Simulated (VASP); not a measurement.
# Zr4Nb4CuNi7 in VASP: notebook, part 2 of 2

VASP 6.6.1. Earlier steps stand in the parts before.

## Step 4: Single point, PBE

INCAR

```
SYSTEM = Zr4Nb4CuNi7
PREC = Accurate ; ENCUT = 400
EDIFF = 1E-6 ; ISMEAR = -1
SIGMA = 0.1853 ; LREAL = Auto
LASPH = .True. ; NELM = 120
ALGO = Normal ; ISIF = 2
LWAVE = .False. ; LCHARG = .True.
GGA = PE ; LELF = .True.
LVHAR = .True. ; NBANDS = 104
ISYM = -1 ; GGA_COMPAT = .False.
```

KPOINTS

```
explicit points
1
Reciprocal
  0.25000000   0.25000000   0.25000000 1
```

POSCAR

```
Zr4Nb4CuNi7
1.0
    6.3887080000     -0.1527840000      0.0266330000
   -0.1527840000      6.3258630000      0.1331170000
    0.0266330000      0.1331170000      6.1681230000
Ni Nb Zr Cu
7 4 4 1
Direct
    0.0787331718      0.7272475854      0.5245203578
    0.1118958112      0.3833202103      0.4145808121
    0.2168323574      0.5299194897      0.0748170572
    0.2330006150      0.1052575893      0.6507634365
    0.5998406045      0.1199703379      0.7139668508
    0.5646220922      0.5046168241     -0.0588856055
    0.3352476301      0.5045175351      0.6518601346
    0.3375019505      0.8212186433      0.8754799715
    0.2235875664      0.1690590603      0.1474428375
    0.6951377544      0.1480323901      0.0611214738
    0.7254397697      0.7602918316      0.6502296720
    0.9418819563      0.4023918000      0.7937986432
    0.4583189052      0.8688991828      0.3662087056
    0.8906125513      0.7865653297      0.1145220513
    0.6342089546      0.4326383462      0.3520968363
    0.8803113826      0.1107238524      0.4318875353
```

Launch:

```console
> cat potpaw_PBE.64/Ni/POTCAR potpaw_PBE.64/Nb_sv/POTCAR potpaw_PBE.64/Zr_sv/POTCAR potpaw_PBE.64/Cu/POTCAR > POTCAR
> mpirun -np 1 vasp_std > vasp.out
```

It took 73 s on 1 thread of AMD EPYC 7R43 (Zen 3), shared host; peak memory 0.22 GiB.

The run converged. Its results:

| Property | Result |
| --- | --- |
| Free energy | -115.4531 eV |
| Pressure | 10.9 GPa |
| Largest force | 2.329 eV/Å |
| Band gap on the k mesh | zero (an odd number of electrons rules out a gap without spin polarisation) |

Forces in eV/Å, atoms in the order of the input:
```
Ni  -0.034  1.280 -0.352
Ni  -0.662  1.614 -0.861
Ni  -0.626  0.835  0.813
Ni  -0.904  0.494 -0.474
Ni  -0.381  0.658 -1.455
Ni   0.697 -0.150  0.736
Ni   1.267 -0.450  0.417
Nb   0.060  1.241 -0.512
Nb   0.070 -1.898 -1.348
Nb   0.220 -0.543  0.690
Nb   1.083  0.684  1.031
Zr   0.711 -0.760 -0.323
Zr  -1.305  0.306 -0.905
Zr   0.833 -0.833  0.595
Zr  -0.867 -0.701  1.439
Cu  -0.162 -1.778  0.508
```

Stress tensor (GPa, compression positive):
```
 7.21 -2.93  0.03
-2.93 14.02 -2.64
 0.03 -2.64 11.48
```

Levels at points of the mesh, in eV from the Fermi level:
| k point | band 89 | band 90 | band 91 | band 92 | band 93 | band 94 |
| --- | --- | --- | --- | --- | --- | --- |
| (0.25, 0.25, 0.25) | -0.21 | -0.17 | -0.10 | 0.19 | 0.27 | 0.41 |

Caveat: the atoms stand as in a frame of molecular dynamics.

## Step 5: Molecular dynamics, PBE

INCAR

```
SYSTEM = Zr4Nb4CuNi7
ALGO     = Normal         ! electronic algorithm
EDIFF    = 1E-5           ! SCF threshold, eV
ENCUT    = 350            ! plane-wave cutoff, eV
GGA      = PE             ! functional
GGA_COMPAT= .False.      
IBRION   = 0              ! ionic algorithm
ISIF     = 2              ! what is computed and relaxed
ISMEAR   = -1             ! smearing method
ISYM     = -1           
LANGEVIN_GAMMA= 30 30 30 30  
LASPH    = .True.         ! aspherical terms in the spheres
LCHARG   = .True.         ! write CHGCAR
LREAL    = Auto         
LWAVE    = .False.        ! write WAVECAR
MAXMIX   = 40           
MDALGO   = 3            
NELM     = 120            ! most SCF steps
NELMIN   = 4            
NSW      = 40             ! ionic steps
POTIM    = 3.0            ! step
PREC     = Normal         ! precision mode
RANDOM_SEED= 43595 0 0    
SIGMA    = 0.1853         ! smearing width, eV
TEBEG    = 2150.0       
TEEND    = 2150.0
```

KPOINTS is that of step 4.

POSCAR

```
Zr4Nb4CuNi7
1.0
    6.3887080000     -0.1527840000      0.0266330000
   -0.1527840000      6.3258630000      0.1331170000
    0.0266330000      0.1331170000      6.1681230000
Ni Nb Zr Cu
7 4 4 1
Direct
    0.0226365553      0.6887171169      0.5452055028
    0.0318869368      0.3217726326      0.4014185901
    0.2442615623      0.5938909651      0.1881017304
    0.2256680243      0.1795282622      0.7007527650
    0.5644071137      0.1584814906      0.6627484234
    0.5657583209      0.5016249811      0.0181730216
    0.3716879386      0.5096995811      0.5947924119
    0.2053429287      0.8034433210      0.8354775607
    0.2466679118      0.1327804291      0.1394054827
    0.6600248698      0.0770230457      0.0175300986
    0.6700732867      0.7459948091      0.7339857313
    0.9548217611      0.3633871117      0.8393078615
    0.4372755313      0.8717912038      0.3709307017
    0.8437987793      0.7652611307      0.2277407965
    0.6487142570      0.4064405302      0.4060934887
    0.8471986524      0.0205888710      0.5705164519
```

Potentials or basis: VASP PAW PBE potentials, release 64 (Ni, Nb_sv, Zr_sv, Cu).

Launch:

```console
> cat potpaw_PBE.64/Ni/POTCAR potpaw_PBE.64/Nb_sv/POTCAR potpaw_PBE.64/Zr_sv/POTCAR potpaw_PBE.64/Cu/POTCAR > POTCAR
> mpirun -np 1 vasp_std > vasp.out
```

OUTCAR:

```text
SYSTEM = Zr4Nb4CuNi7
   EDIFF = 1E-5
   ENCUT = 350
   GGA = PE
   IBRION = 0
   ISIF = 2
   ISMEAR = -1
   ISYM = -1
   LASPH = .True.
   LREAL = Auto
   NELM = 120
   NELMIN = 4
   NSW = 40
   POTIM = 3.0
   PREC = Normal
   TEBEG = 2150.0

 ion  position               nearest neighbor table
   1  0.023  0.689  0.545-   8 2.27  14 2.32  16 2.44   2 2.52   7 2.56  11 2.58  12 2.70   3 2.71
                            13 3.01  15 3.06
   2  0.032  0.322  0.401-  16 2.39   4 2.40   3 2.47   9 2.49   1 2.52  15 2.53   7 2.73  12 2.77
                            14 3.25
   3  0.244  0.594  0.188-   6 2.41  13 2.42   2 2.47   8 2.52   7 2.68   1 2.71  14 2.84   9 2.95
                            15 3.18  12 3.20
   4  0.226  0.180  0.701-   5 2.19  12 2.31   7 2.31   2 2.40   8 2.48   9 2.72  16 2.72  13 3.21
                            15 3.46
   5  0.564  0.158  0.663-  16 2.13   4 2.19  15 2.23  10 2.32   7 2.61  13 2.71  11 2.75  12 2.99
[... 11 lines left out ...]
  11  0.670  0.746  0.734-  16 2.23   6 2.36   7 2.54   1 2.58   5 2.75  10 2.79  13 2.81  15 3.01
                            12 3.15  14 3.26  14 3.30
  12  0.955  0.363  0.839-   4 2.31   1 2.70  10 2.74   2 2.77  16 2.85   6 2.90   5 2.99   9 3.02
                             7 3.13   8 3.14  11 3.15   3 3.20  15 3.33  14 3.66
  13  0.437  0.872  0.371-   3 2.42   9 2.50   7 2.64   5 2.71  11 2.81  10 2.83  14 2.86   1 3.01
                            16 3.03   4 3.21   8 3.22  15 3.30   6 3.39  15 3.60
  14  0.844  0.765  0.228-   1 2.32  10 2.64  16 2.72  15 2.72   6 2.75   3 2.84  13 2.86   2 3.25
                            11 3.26  11 3.30   8 3.33   9 3.41  12 3.66
  15  0.649  0.406  0.406-   5 2.23   7 2.25   6 2.51   2 2.53  14 2.72  16 2.95  11 3.01   1 3.06
                             3 3.18  10 3.25  13 3.30  12 3.33   4 3.46  13 3.60
  16  0.847  0.021  0.571-   5 2.13  11 2.23   2 2.39   1 2.44  14 2.72   4 2.72  12 2.85  15 2.95
                            13 3.03

IMPORTANT INFORMATION: All symmetrisations will be switched off!
NOSYMM: (Re-)initialisation of all symmetry stuff for point group C_1.

----------------------------------------------------------------------------------------

                                     Primitive cell

  volume of cell :     249.0163

  direct lattice vectors                    reciprocal lattice vectors
[... 307 lines left out ...]
 val. band max:        9.9802220771   @ k =   0.2500   0.2500   0.2500
 cond. band min:      10.1508682124   @ k =   0.2500   0.2500   0.2500
 fundamental gap:      0.1706461353
 Fermi energy:         9.9978501598

 k-point     1 :       0.2500    0.2500    0.2500
  band No.  band energies     occupation
      1     -44.6819      2.00000
      2     -44.6348      2.00000
      3     -44.4546      2.00000
      4     -44.4241      2.00000
      5     -38.8094      2.00000
      6     -38.7211      2.00000
[... 94 lines left out ...]
    101      11.4597      0.00075
    102      11.6994      0.00021
 [bands above 102 left out]

------------------------ aborting loop because EDIFF is reached ----------------------------------------

  FORCE on cell =-STRESS in cart. coord.  units (eV):
  Direction    XX          YY          ZZ          XY          YZ          ZX
  --------------------------------------------------------------------------------------
  -------------------------------------------------------------------------------------
  Total       22.6989769     22.2766442     24.3268912     -4.1189326     -8.2437413     -0.6479005
  in kB      146.0457905    143.3284909    156.5198322    -26.5013161    -53.0404398     -4.1686081
  external PRESSURE =     148.6313712 kB  Pullay stress =       0.0000000 kB
[... 107 lines left out ...]
--------------------------------------- Ionic step       40  -------------------------------------------

 number of electron     180.9999979 magnetization

 Free energy of the ion-electron system (eV)
  ---------------------------------------------------
  ext. energy  EPLUGINS =         0.00000000
  ---------------------------------------------------
  free energy    TOTEN  =      -114.26882469 eV

  energy without entropy =     -112.50435679  energy(sigma->0) =     -113.38659074

 E-fermi :  10.0048     XC(G=0): -12.2157

 val. band max:        9.9950056125   @ k =   0.2500   0.2500   0.2500
 cond. band min:      10.1601803930   @ k =   0.2500   0.2500   0.2500
 fundamental gap:      0.1651747805
 Fermi energy:        10.0048110380

 k-point     1 :       0.2500    0.2500    0.2500
  band No.  band energies     occupation
      1     -44.6871      2.00000
      2     -44.6408      2.00000
      3     -44.4188      2.00000
      4     -44.3952      2.00000
      5     -38.8660      2.00000
      6     -38.7079      2.00000
[... 94 lines left out ...]
    101      11.4293      0.00092
    102      11.6846      0.00023
 [bands above 102 left out]

------------------------ aborting loop because EDIFF is reached ----------------------------------------

  FORCE on cell =-STRESS in cart. coord.  units (eV):
  Direction    XX          YY          ZZ          XY          YZ          ZX
  --------------------------------------------------------------------------------------
  -------------------------------------------------------------------------------------
  Total       22.2930068     20.2621105     24.2784648     -4.1839150     -8.5634210      0.2555982
  in kB      143.4337687    130.3669302    156.2082552    -26.9194148    -55.0972667      1.6445253
  external PRESSURE =     143.3363180 kB  Pullay stress =       0.0000000 kB
[... 37 lines left out ...]
  ENERGY OF THE ELECTRON-ION-THERMOSTAT SYSTEM (eV)
  ---------------------------------------------------
% ion-electron   TOTEN  =      -114.268825  see above
  kinetic energy EKIN   =         4.185674
  kin. lattice  EKIN_LAT=         0.000000  (temperature 2023.85 K)
  nose potential ES     =         0.000000
  nose kinetic   EPS    =         0.000000
  ---------------------------------------------------
  total energy   ETOTAL =      -110.083151 eV
```

CONTCAR:

```text
Zr4Nb4CuNi7
   1.00000000000000
     6.3887080000000003   -0.1527840000000000    0.0266330000000000
    -0.1527840000000000    6.3258630000000000    0.1331170000000000
     0.0266330000000000    0.1331170000000000    6.1681229999999996
  Ni              Nb              Zr              Cu
     7     4     4     1
Direct
     0.0238603285699249    0.6897540112153013    0.5525609358108801
     0.0200847218285272    0.3468495166821501    0.3783753336845309
     0.2252975060806378    0.5834763560189972    0.1804448572626732
     0.2003228156706778    0.0771447737722098    0.6121193263794611
     0.5348099805457285    0.1438296941227284    0.7326321616334346
     0.5058514050014177    0.4644980288538457   -0.0141699523072499
[... 8 lines left out ...]
     0.6085252340004228    0.4059582499206393    0.3953693272362483
     0.8249762321920819    0.0420704378947103    0.5094035385907555

  0.43687594E-02  0.42509057E-02  0.70720256E-02
 -0.88102160E-02 -0.37462057E-02 -0.41676648E-02
  0.64707478E-02  0.29963536E-02 -0.28979948E-02
  0.33419629E-02  0.72404187E-03 -0.44018045E-02
 -0.91518676E-02  0.82561162E-02  0.23302904E-02
 -0.82723992E-02  0.56113219E-03 -0.11242048E-01
[... 8 lines left out ...]
 -0.51207598E-02  0.33338769E-03  0.60634424E-02
 -0.16711604E-02 -0.59893306E-02 -0.21486284E-02

           1
   3.00000000000000
  0.10000000E+01  0.00000000E+00  0.00000000E+00  0.00000000E+00
  0.25945393E-01  0.69174905E+00  0.55594851E+00
  0.15911937E-01  0.34501356E+00  0.37640594E+00
  0.22837859E+00  0.58500241E+00  0.17898912E+00
  0.20191134E+00  0.77571903E-01  0.60996234E+00
  0.53059867E+00  0.14762088E+00  0.73370191E+00
  0.50199650E+00  0.46478588E+00  0.98037267E+00
[... 40 lines left out ...]
  0.00000000E+00  0.00000000E+00  0.00000000E+00
  0.00000000E+00  0.00000000E+00  0.00000000E+00
```

It took 11 min on 1 thread of AMD EPYC 7R43 (Zen 3), shared host; peak memory 0.18 GiB.

Step by step:
```tsv
step	potential energy change (eV)	largest force (eV/Å)	pressure (GPa)	volume (Å³)	temperature (K)
1	0.0000	4.6267	13.82	249.02	2218
2	0.0391	3.8915	13.90	249.02	2229
3	0.0834	3.7291	14.26	249.02	2272
4	0.2605	4.0010	14.80	249.02	2229
5	0.3588	4.2197	15.27	249.02	2366
6	0.5050	4.4425	15.78	249.02	2378
7	0.5402	4.3474	16.24	249.02	2378
8	0.6105	4.1955	16.64	249.02	2693
9	0.6755	4.0282	17.04	249.02	2792
10	0.7809	3.9675	17.48	249.02	2418
11	0.8416	4.8912	17.77	249.02	2021
12	0.8300	5.3195	17.74	249.02	1792
13	0.7442	5.4170	17.60	249.02	1511
14	0.5947	5.2385	17.40	249.02	1730
15	0.2653	4.7590	16.72	249.02	2147
16	-0.1459	4.1320	15.84	249.02	2464
17	-0.5329	3.3994	15.00	249.02	2774
18	-0.8379	2.9170	14.19	249.02	3071
19	-1.0397	2.8356	13.85	249.02	3176
20	-1.1359	2.9001	13.59	249.02	3010
21	-1.0463	3.4309	13.93	249.02	2795
22	-0.8791	4.2480	14.17	249.02	2587
23	-0.7299	4.7690	14.63	249.02	2285
24	-0.6266	5.0167	14.98	249.02	2012
25	-0.6208	4.9332	15.11	249.02	2111
26	-0.7061	4.6552	14.98	249.02	2205
27	-0.7942	4.2308	14.81	249.02	2124
28	-0.9116	3.8945	14.76	249.02	2224
29	-1.1257	3.4520	14.50	249.02	2267
30	-1.3761	3.2600	14.14	249.02	2391
31	-1.6258	3.3928	13.83	249.02	2790
32	-1.7816	3.5654	13.55	249.02	3035
33	-1.8320	3.7676	13.59	249.02	2779
34	-1.7743	3.9128	13.69	249.02	2585
35	-1.6437	4.0465	14.18	249.02	2516
36	-1.5191	4.2244	14.48	249.02	2303
37	-1.4015	4.5742	14.71	249.02	2087
38	-1.3535	4.8011	14.86	249.02	1959
39	-1.4034	4.8434	14.79	249.02	1844
40	-1.5693	4.6158	14.33	249.02	2024
```

Caveat: the cutoff is under 1.25 times the usual one of these potentials, so pressure, stress and relaxed cells hold a basis-set (Pulay) error. Spin polarisation is off, so any magnetic state and its effect on volume and gap are missing.

## Step 6: The runs side by side

| task | cell | cutoff (eV) | gap on the mesh (eV) | pressure (GPa) | largest force (eV/Å) |
| --- | --- | --- | --- | --- | --- |
| single point | as given, atomic positions A | 400 | none | 16.4 | 3.74 |
| single point | as given, atomic positions B | 400 | none | 11.9 | 5.47 |
| single point | as given, atomic positions C | 400 | none | 10.9 | 2.33 |
| molecular dynamics | as given, atomic positions D | 350 | - | - | - |

Alike in all rows: level PBE; potentials or basis VASP PAW PBE potentials, release 64 (Ni, Nb_sv, Zr_sv, Cu); no spin polarisation; k mesh 1 × 1 × 1, shifted; smearing fermi-dirac 0.1853 eV.

Caveats: the atoms stand as in a frame of molecular dynamics (at least some runs); the cutoff is under 1.25 times the usual one of these potentials, so pressure, stress and relaxed cells hold a basis-set (Pulay) error (at least some runs).

Absolute energies hang on the potentials; compare differences alone.

The gap in the log of VASP goes by the Fermi energy; the results here count the filled bands.